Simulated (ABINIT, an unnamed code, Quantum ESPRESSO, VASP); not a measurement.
One structure in several programs: Be (P-1, 2 atoms in the cell)

Self-consistent single point, at a second geometry (atoms moved at random). First geometry:

```
CELL_PARAMETERS angstrom
      1.14500    -1.98320     0.00000
      1.14500     1.98320     0.00000
      0.00000     0.00000     3.58000
ATOMIC_POSITIONS crystal
  Be 0.33333 0.66667 0.25000
  Be 0.66667 0.33333 0.75000
```

Second geometry:
```
CELL_PARAMETERS angstrom
      1.14500    -1.98320     0.00000
      1.14500     1.98320     0.00000
      0.00000     0.00000     3.58000
ATOMIC_POSITIONS crystal
  Be 0.32819 0.67278 0.25889
  Be 0.67181 0.32722 0.74111
```

Shared settings, as the unnamed code writes them: kpoints.mp_grid.grid = 16 16 9; scf.occupations.method = fermi_dirac; scf.occupations.width = 0.1 eV. Potentials and cutoffs stand in the table.

| code | model | ΔF from the first geometry (meV/atom) | pressure (GPa) | largest force (eV/Å) | cutoff |
|---|---|---|---|---|---|
| ABINIT | PBE, norm-conserving pseudopotentials (PseudoDojo nc-sr-05 PBE standard) | 9.5 | -2.01 | 0.514 | 1197 eV |
| unnamed code | PBE, default PAW files | 9.3 | -2.84 | 0.503 | default |
| VASP | PBE, VASP's PBE PAW potentials (set 64) | 9.4 | -2.59 | 0.508 | 300 eV |
| Quantum ESPRESSO | PBE, PSlibrary ultrasoft (PBE) pseudopotentials | 9.3 | -2.95 | 0.500 | 40 Ry |

The spread over the programs that give each value: ΔF from the first geometry within 0.2 meV/atom; pressure within 0.94 GPa; largest force within 0.014 eV/Å.

The unnamed code's pressure is given at a fixed set of plane waves, as the other plane-wave codes print theirs; with its correction for the finite basis it is -2.80 GPa.

VASP's run is marked for a possible Pulay error in its stress at this cutoff; no cutoff test was made.

The starting cell has typed, rounded lattice constants, without a prior relaxation at this level. For this run, on top of that: atoms moved at random.

Left out of this page: GPAW, CP2K, Elk, FLEUR and SIESTA (not drawn, or without a comparable value).

Keys are those of the unnamed code.
